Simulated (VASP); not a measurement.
The input files of a VASP run:

File POSCAR:
```
MnAs
1
    1.7817776367    -3.0861289558    -0.0000000000
    1.7817776367     3.0861289558    -0.0000000000
   -0.0000000000     0.0000000000     5.3797315156
Mn As
2 2
Direct
  0.0000000000   0.0000000000   0.5000000000
  0.0000000000   0.0000000000   0.0000000000
  0.3333330000   0.6666670000   0.2500000000
  0.6666670000   0.3333330000   0.7500000000
```

**INCAR**
```
SYSTEM=MnAs
PREC=Accurate; ENCUT=400; LREAL=.FALSE.
LASPH=.TRUE.
EDIFF=1E-6; NELM=100; ALGO=Normal
LMAXMIX=4
ISMEAR=1; SIGMA=0.1
GGA=PS
MAGMOM=2*3.6 2*0.0
ISPIN=2
IBRION=2; NSW=60; ISIF=3
EDIFFG=-0.02
LWAVE=.FALSE.; LCHARG=.FALSE.; LORBIT=10
```

File KPOINTS:
```
Automatic mesh
0
G
 9 9 5
```

POTCAR, in this order: Mn_pv As (PBE.64 set). Program: vasp_std.

Q: Write an equivalent input for Quantum ESPRESSO's pw.x.

A: One equivalent input (not run):
```
&CONTROL
  calculation = 'vc-relax'
  pseudo_dir = './pseudo'
  outdir = './out'
  tprnfor = .true.
  tstress = .true.
  nstep = 60
  forc_conv_thr = 0.00078
/
&SYSTEM
  ibrav = 0
  nat = 4
  ntyp = 2
  ecutwfc = 96
  occupations = 'smearing'
  smearing = 'methfessel-paxton'
  degauss = 0.00735
  input_dft = 'pbesol'
  nspin = 2
  starting_magnetization(1) = 0.36
/
&ELECTRONS
  conv_thr = 7.3e-08
  electron_maxstep = 100
/
&IONS
/
&CELL
/
ATOMIC_SPECIES
  Mn 54.938 Mn.upf
  As 74.922 As.upf
CELL_PARAMETERS angstrom
     1.7817776   -3.0861290   -0.0000000
     1.7817776    3.0861290   -0.0000000
    -0.0000000    0.0000000    5.3797315
ATOMIC_POSITIONS crystal
  Mn   0.0000000  0.0000000  0.5000000
  Mn   0.0000000  0.0000000  0.0000000
  As   0.3333330  0.6666670  0.2500000
  As   0.6666670  0.3333330  0.7500000
K_POINTS automatic
  9 9 5 0 0 0
```
Limits of the translation: the potentials are each code's own (VASP's PAW set, PseudoDojo norm-conserving files in pw.x), so ENCUT and ecutwfc are chosen apart and not converted; conv_thr bounds pw.x's estimated SCF error, while EDIFF bounds the energy change between steps; starting_magnetization is a fraction of the valence charge and MAGMOM a moment in μB, so they match only roughly; forc_conv_thr acts on force components and is met together with etot_conv_thr.

The compound is MnAs in the NiAs type structure. This run relaxes it. Symmetry was kept, so distortions that lower it aren't found. The start is the result of an earlier pass.
